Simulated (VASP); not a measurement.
# TbO2 (Fm-3m) in VASP: single point with PBEsol+U

Aim: the single point of TbO2 with PBEsol+U.

Everything below comes from runs of VASP 6.6.1. Logs are shortened: lines on timing, memory, paths and dates and some standing lists are left out, and cuts for length are marked.

**1. The cell of the first run**

The structure is cubic, space group Fm-3m (No. 225). Conventional cell: a = 5.220 Å, b = 5.220 Å, c = 5.220 Å, α = 90.00°, β = 90.00°, γ = 90.00°. Within 3.0 Å of Tb (site symmetry m-3m) lie 8 O at 2.26 Å. O (site symmetry -43m) has 4 Tb at 2.26 Å and 6 O at 2.61 Å within 3.0 Å.

**2. Single point, PBEsol+U, collinear spin, ferromagnetic start**

Contents of INCAR:

```
SYSTEM = TbO2
PREC = Accurate
ENCUT = 600
EDIFF = 1E-6
ISMEAR = 0
SIGMA = 0.05
LREAL = .FALSE.
LASPH = .TRUE.
NELM = 200
ALGO = Normal
ISIF = 2
LWAVE = .FALSE.
LCHARG = .FALSE.
ISPIN = 2
MAGMOM = 7 0 0
LORBIT = 11
LMAXMIX = 6
LDAU = .TRUE.
LDAUTYPE = 2
LDAUL = 3 -1
LDAUU = 7 0
LDAUJ = 0 0
LDAUPRINT = 1
GGA = PS
NBANDS = 26
GGA_COMPAT = .FALSE.
```

Contents of KPOINTS:

```
regular mesh
0
G
  6 6 6
  0 0 0
```

Contents of POSCAR:

```
TbO2
1.0
    0.0000000000      2.6100033800      2.6100033800
    2.6100033800      0.0000000000      2.6100033800
    2.6100033800      2.6100033800      0.0000000000
Tb O
1 2
Direct
    0.0000000000      0.0000000000      0.0000000000
    0.2500000000      0.2500000000      0.2500000000
    0.7500000000      0.7500000000      0.7500000000
```

Potentials or basis: VASP PAW PBE potentials, release 64 (Tb, O).

Run with:

```bash
$ cat potpaw_PBE.64/Tb/POTCAR potpaw_PBE.64/O/POTCAR > POTCAR
$ mpirun -np 1 vasp_std > vasp.out
```

OUTCAR:

```text
SYSTEM = TbO2
   PREC = Accurate
   ENCUT = 600
   EDIFF = 1E-6
   ISMEAR = 0
   LREAL = .FALSE.
   LASPH = .TRUE.
   NELM = 200
   ISIF = 2
   ISPIN = 2
   LORBIT = 11
   GGA = PS

 ion  position               nearest neighbor table
   1  0.000  0.000  0.000-   3 2.26   3 2.26   3 2.26   2 2.26   3 2.26   2 2.26   2 2.26   2 2.26

   2  0.250  0.250  0.250-   1 2.26   1 2.26   1 2.26   1 2.26
   3  0.750  0.750  0.750-   1 2.26   1 2.26   1 2.26   1 2.26

  LATTYP: Found a face centered cubic cell.
 ALAT       =     5.2200067600

  Lattice vectors:

 A1 = (   0.0000000000,   2.6100033800,   2.6100033800)
 A2 = (   2.6100033800,   0.0000000000,   2.6100033800)
 A3 = (   2.6100033800,   2.6100033800,   0.0000000000)

Analysis of symmetry for initial positions (statically):
=====================================================================
 Subroutine PRICEL returns:
 Original cell was already a primitive cell.

 Routine SETGRP: Setting up the symmetry group for a
 face centered cubic supercell.

 Subroutine GETGRP returns: Found 48 space group operations
 (whereof 48 operations were pure point group operations)
 out of a pool of 48 trial point group operations.

The static configuration has the point symmetry O_h .

Analysis of symmetry for dynamics (positions and initial velocities):
=====================================================================
 Subroutine PRICEL returns:
 Original cell was already a primitive cell.

 Routine SETGRP: Setting up the symmetry group for a
 face centered cubic supercell.

 Subroutine GETGRP returns: Found 48 space group operations
 (whereof 48 operations were pure point group operations)
 out of a pool of 48 trial point group operations.

The dynamic configuration has the point symmetry O_h .

Analysis of structural, dynamic, and magnetic symmetry:
=====================================================================
 Subroutine PRICEL returns:
 Original cell was already a primitive cell.

 Routine SETGRP: Setting up the symmetry group for a
 face centered cubic supercell.

 Subroutine GETGRP returns: Found 48 space group operations
 (whereof 48 operations were pure point group operations)
 out of a pool of 48 trial point group operations.

The overall configuration has the point symmetry O_h .

 Subroutine INISYM returns: Found 48 space group operations
 (whereof 48 operations are pure point group operations),
 and found     1 'primitive' translations

----------------------------------------------------------------------------------------

                                     Primitive cell

  volume of cell :      35.5593

  direct lattice vectors                    reciprocal lattice vectors
     0.000000000  2.610003380  2.610003380    -0.191570633  0.191570633  0.191570633
     2.610003380  0.000000000  2.610003380     0.191570633 -0.191570633  0.191570633
     2.610003380  2.610003380  0.000000000     0.191570633  0.191570633 -0.191570633

  length of vectors
     3.691102178  3.691102178  3.691102178     0.331810070  0.331810070  0.331810070
[... 129 lines left out ...]
  0.0000 -0.0000  0.0000  0.0000  0.9997  0.0000 -0.0009
 -0.0000  0.0000 -0.0000  0.0000  0.0000  0.9990  0.0000
 -0.0000  0.0000 -0.0000  0.0000 -0.0009  0.0000  1.0002

spin component  2

  0.0217 -0.0000  0.0056 -0.0000 -0.0000  0.0000  0.0000
 -0.0000  0.5258  0.0000  0.0000 -0.0000  0.0000  0.0000
  0.0056  0.0000  0.0188 -0.0000 -0.0000  0.0000  0.0000
 -0.0000  0.0000 -0.0000  0.0261  0.0000 -0.0000 -0.0000
 -0.0000 -0.0000 -0.0000  0.0000  0.0188 -0.0000 -0.0056
  0.0000  0.0000  0.0000 -0.0000 -0.0000  0.0144  0.0000
  0.0000  0.0000  0.0000 -0.0000 -0.0056  0.0000  0.0217

 occupancies and eigenvectors

  o =  0.0144  v =  0.0000  0.0000  0.0000  0.0000  0.0000  0.0000  0.0000 -0.6124 -0.0000  0.7906 -0.0000 -0.0000  0.0000 -0.0000      0.0000  0.0000  0.0000  0.0000  0.0000  0.0000  0.0000  0.0000  0.0000  0.0000  0.0000  0.0000  0.0000  0.0000
  o =  0.0144  v =  0.0000  0.0000  0.0000  0.0000  0.0000  0.0000  0.0000  0.0000  0.0000  0.0000 -0.0000  0.7906  0.0000  0.6124      0.0000  0.0000  0.0000  0.0000  0.0000  0.0000  0.0000  0.0000  0.0000  0.0000  0.0000  0.0000  0.0000  0.0000
  o =  0.0144  v =  0.0000  0.0000  0.0000  0.0000  0.0000  0.0000  0.0000  0.0000 -0.0000 -0.0000  0.0000 -0.0000  1.0000 -0.0000      0.0000  0.0000  0.0000  0.0000  0.0000  0.0000  0.0000  0.0000  0.0000  0.0000  0.0000  0.0000  0.0000  0.0000
  o =  0.0261  v =  0.0000  0.0000  0.0000  0.0000  0.0000  0.0000  0.0000  0.0000  0.0000  0.0000  1.0000 -0.0000 -0.0000  0.0000      0.0000  0.0000  0.0000  0.0000  0.0000  0.0000  0.0000  0.0000  0.0000  0.0000  0.0000  0.0000  0.0000  0.0000
  o =  0.0261  v =  0.0000  0.0000  0.0000  0.0000  0.0000  0.0000  0.0000  0.7906 -0.0000  0.6124 -0.0000  0.0002  0.0000 -0.0003      0.0000  0.0000  0.0000  0.0000  0.0000  0.0000  0.0000  0.0000  0.0000  0.0000  0.0000  0.0000  0.0000  0.0000
  o =  0.0261  v =  0.0000  0.0000  0.0000  0.0000  0.0000  0.0000  0.0000 -0.0003  0.0000 -0.0002  0.0000  0.6124 -0.0000 -0.7906      0.0000  0.0000  0.0000  0.0000  0.0000  0.0000  0.0000  0.0000  0.0000  0.0000  0.0000  0.0000  0.0000  0.0000
  o =  0.5258  v =  0.0000  0.0000  0.0000  0.0000  0.0000  0.0000  0.0000  0.0000 -1.0000 -0.0000  0.0000  0.0000 -0.0000  0.0000      0.0000  0.0000  0.0000  0.0000  0.0000  0.0000  0.0000  0.0000  0.0000  0.0000  0.0000  0.0000  0.0000  0.0000
  o =  0.9990  v = -0.0001 -0.0000  0.0001  0.0000  0.7906  0.0004  0.6124  0.0000  0.0000  0.0000  0.0000  0.0000  0.0000  0.0000      0.0000  0.0000  0.0000  0.0000  0.0000  0.0000  0.0000  0.0000  0.0000  0.0000  0.0000  0.0000  0.0000  0.0000
  o =  0.9990  v = -0.6124 -0.0000  0.7906 -0.0000 -0.0001  0.0000 -0.0001  0.0000  0.0000  0.0000  0.0000  0.0000  0.0000  0.0000      0.0000  0.0000  0.0000  0.0000  0.0000  0.0000  0.0000  0.0000  0.0000  0.0000  0.0000  0.0000  0.0000  0.0000
  o =  0.9990  v = -0.0000  0.0000  0.0000  0.0000  0.0003 -1.0000  0.0002  0.0000  0.0000  0.0000  0.0000  0.0000  0.0000  0.0000      0.0000  0.0000  0.0000  0.0000  0.0000  0.0000  0.0000  0.0000  0.0000  0.0000  0.0000  0.0000  0.0000  0.0000
  o =  1.0009  v =  0.0000 -0.0000  0.0000 -1.0000  0.0000 -0.0000 -0.0001  0.0000  0.0000  0.0000  0.0000  0.0000  0.0000  0.0000      0.0000  0.0000  0.0000  0.0000  0.0000  0.0000  0.0000  0.0000  0.0000  0.0000  0.0000  0.0000  0.0000  0.0000
  o =  1.0009  v = -0.0000 -0.0000 -0.0000  0.0001  0.6124 -0.0000 -0.7906  0.0000  0.0000  0.0000  0.0000  0.0000  0.0000  0.0000      0.0000  0.0000  0.0000  0.0000  0.0000  0.0000  0.0000  0.0000  0.0000  0.0000  0.0000  0.0000  0.0000  0.0000
  o =  1.0009  v = -0.7906  0.0000 -0.6124 -0.0000 -0.0000  0.0000  0.0000  0.0000  0.0000  0.0000  0.0000  0.0000  0.0000  0.0000      0.0000  0.0000  0.0000  0.0000  0.0000  0.0000  0.0000  0.0000  0.0000  0.0000  0.0000  0.0000  0.0000  0.0000
  o =  1.0142  v =  0.0000  1.0000  0.0000 -0.0000  0.0000  0.0000  0.0000  0.0000  0.0000  0.0000  0.0000  0.0000  0.0000  0.0000      0.0000  0.0000  0.0000  0.0000  0.0000  0.0000  0.0000  0.0000  0.0000  0.0000  0.0000  0.0000  0.0000  0.0000

 number of electron      30.9999995 magnetization       6.8605099

 Free energy of the ion-electron system (eV)
  ---------------------------------------------------
  ext. energy  EPLUGINS =         0.00000000
  ---------------------------------------------------
  free energy    TOTEN  =       -27.88867672 eV

  energy without entropy =      -27.88628549  energy(sigma->0) =      -27.88748111

 E-fermi :   2.5622     XC(G=0): -12.0980

 val. band max:        2.5260072445   @ k =   0.5000   0.3333   0.1667
 cond. band min:       2.5686754764   @ k =   0.3333   0.0000   0.0000
 fundamental gap:      0.0426682319
 Fermi energy:         2.5622009019

 spin component 1

 k-point     1 :       0.0000    0.0000    0.0000
  band No.  band energies     occupation
      1     -42.8557      1.00000
      2     -18.8463      1.00000
      3     -18.8463      1.00000
      4     -18.8463      1.00000
      5     -14.9032      1.00000
      6     -12.9870      1.00000
[... 453 lines left out ...]
     25      16.4082      0.00000
     26      18.0133      0.00000
 Fermi energy:         2.5622009019

 spin component 2

 k-point     1 :       0.0000    0.0000    0.0000
  band No.  band energies     occupation
      1     -40.0600      1.00000
      2     -16.8592      1.00000
      3     -16.8592      1.00000
      4     -16.8592      1.00000
      5     -14.5294      1.00000
      6     -12.5389      1.00000
[... 453 lines left out ...]
     25      17.2102      0.00000
     26      18.6313      0.00000

------------------------ aborting loop because EDIFF is reached ----------------------------------------

  FORCE on cell =-STRESS in cart. coord.  units (eV):
  Direction    XX          YY          ZZ          XY          YZ          ZX
  --------------------------------------------------------------------------------------
  -------------------------------------------------------------------------------------
  Total        1.5371139      1.5371139      1.5371139      0.0000000     -0.0000000      0.0000000
  in kB       69.2569603     69.2569603     69.2569603      0.0000000     -0.0000000      0.0000000
  external PRESSURE =      69.2569603 kB  Pullay stress =       0.0000000 kB

 VOLUME and BASIS-vectors are now :
 -----------------------------------------------------------------------------
  energy-cutoff  :      600.00
  volume of cell :       35.56
      direct lattice vectors                 reciprocal lattice vectors
     0.000000000  2.610003380  2.610003380    -0.191570633  0.191570633  0.191570633
     2.610003380  0.000000000  2.610003380     0.191570633 -0.191570633  0.191570633
     2.610003380  2.610003380  0.000000000     0.191570633  0.191570633 -0.191570633

 POSITION                                       TOTAL-FORCE (eV/Angst)
 -----------------------------------------------------------------------------------
      0.00000      0.00000      0.00000         0.000000     -0.000000      0.000000
      1.30500      1.30500      1.30500        -0.000000     -0.000000      0.000000
      3.91501      3.91501      3.91501         0.000000      0.000000     -0.000000
 -----------------------------------------------------------------------------------
    total drift:                                0.000000     -0.000000     -0.000000

  FREE ENERGIE OF THE ION-ELECTRON SYSTEM (eV)
  ---------------------------------------------------
  free  energy   TOTEN  =       -27.8886767247 eV

  energy  without entropy=      -27.8862854945  energy(sigma->0) =      -27.88748111

 total charge

# of ion       s       p       d       f       tot
--------------------------------------------------
    1        2.050   5.712   0.669   7.649  16.080
    2        1.563   3.461   0.000   0.000   5.025
    3        1.563   3.461   0.000   0.000   5.025
--------------------------------------------------
tot          5.176  12.635   0.669   7.649  26.129

 magnetization (x)

# of ion       s       p       d       f       tot
--------------------------------------------------
    1       -0.003  -0.053   0.028   6.364   6.336
    2        0.003   0.163   0.000   0.000   0.166
    3        0.003   0.163   0.000   0.000   0.166
--------------------------------------------------
tot          0.003   0.273   0.028   6.364   6.669
```

Run time: 7.8 min. Hardware: 1 thread of Intel Xeon 8481C, shared host; peak memory 0.22 GiB.

Results:

| Item | Value |
| --- | --- |
| Free energy | -27.8887 eV |
| Pressure | 6.9 GPa |
| Net moment | 6.86 μB per cell |
| Site moments | Tb +6.34; O +0.17 μB |
| Valence electrons inside the program's atomic spheres | Tb 16.08; O 5.03 |

Levels at points of the mesh, in eV from the Fermi level:
Spin up:
```tsv
k point	band 17	band 18	band 19	band 20	band 21	band 22
(0.00, 0.00, 0.00)	-0.17	-0.17	-0.17	5.28	5.28	6.51
(0.50, 0.00, 0.00)	-1.76	-0.99	-0.99	6.03	6.03	8.42
(0.50, 0.50, 0.00)	-1.02	-1.02	0.24	5.05	7.12	7.87
```
Spin down:
| k point | band 9 | band 10 | band 11 | band 12 | band 13 | band 14 | band 15 | band 16 |
| --- | --- | --- | --- | --- | --- | --- | --- | --- |
| (0.00, 0.00, 0.00) | -4.14 | -0.29 | -0.19 | -0.19 | -0.19 | 3.41 | 3.41 | 3.41 |
| (0.50, 0.00, 0.00) | -2.04 | -1.64 | -0.83 | -0.83 | 0.16 | 3.00 | 3.14 | 3.14 |
| (0.50, 0.50, 0.00) | -1.84 | -1.33 | -0.65 | -0.65 | 1.41 | 3.03 | 3.03 | 3.12 |

Eigenvalues of the final occupation matrices:
| site | spin | trace | eigenvalues |
| --- | --- | --- | --- |
| site 1 f | 1 | 7.01 | 1.00 1.00 1.00 1.00 1.00 1.00 1.01 |
| site 1 f | 2 | 0.65 | 0.01 0.01 0.01 0.03 0.03 0.03 0.53 |

Caveat: the magnetic or orbital state may not be the lowest; the cell stands under pressure; the PAW data sets were made with another functional, which shifts forces and pressure a little; spin-orbit coupling is left out, which moves the levels of the heavy elements. The state reached can hang on the start; a lower one may exist.
